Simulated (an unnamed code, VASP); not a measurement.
## One calculation of YB7, two programs

```
Y B
1.0
     0.00000    3.34977    3.34977
     3.34977    0.00000    3.34977
     3.34977    3.34977    0.00000
Y B
1 7
Direct
  0.50000 0.50000 0.50000
  0.00000 0.00000 0.00000
  0.00000 0.50000 0.00000
  0.50000 0.00000 0.00000
  0.00000 0.50000 0.50000
  0.50000 0.00000 0.50000
  0.00000 0.00000 0.50000
  0.50000 0.50000 0.00000
```

Change from the starting cell: species swapped into the LiPt7 type (Fm-3m, No. 225).

Alike in both runs: functional PBE; k mesh 10 × 10 × 10; occupations gaussian, width 0.1 eV; no spin polarisation.

The unnamed code relaxed the structure, and its values are those at the end. VASP's run is a single point on that final structure, the one shown.

|  | VASP | unnamed code |
| --- | --- | --- |
| version | VASP 6.6.1 | unnamed code |
| potentials or method | VASP PAW PBE potentials, release 64 (Y_sv, B) | scalar-relativistic, plane waves, PAW |
| plane-wave cutoff (eV) | 520 | 420 |
| valence electrons in the cell | 32 | 32 |

The unnamed code gave:

| Quantity | Value |
| --- | --- |
| gap on the k mesh at the Fermi level (eV) | none |
| pressure (GPa) | 0.0 |

Task: Which values does VASP return?

Result: gap on the k mesh at the Fermi level (eV): none; pressure (GPa): -0.4.

A gap of «none» marks a metal or a gap that the smearing closes.

Time and hardware:

|  | unnamed code | VASP |
| --- | --- | --- |
| wall time | 19 s | not given |
| run on | 1 thread | 1 core |
| processor | Arm Neoverse V2 | AMD EPYC 9R45 (Zen 5) |
| launch command | `dft run input.yaml --threads 1 --pin off --max-ram 2048MiB --backend cpu --events-out ev --progress --plain --runs-dir out` | `mpirun -np 1 vasp_std > vasp.out` |

Each run was timed once on a shared host, so it is rough. The unnamed code's time covers its whole relaxation, of 4 steps. The unnamed code was a development build. These times show the scale of the cost.
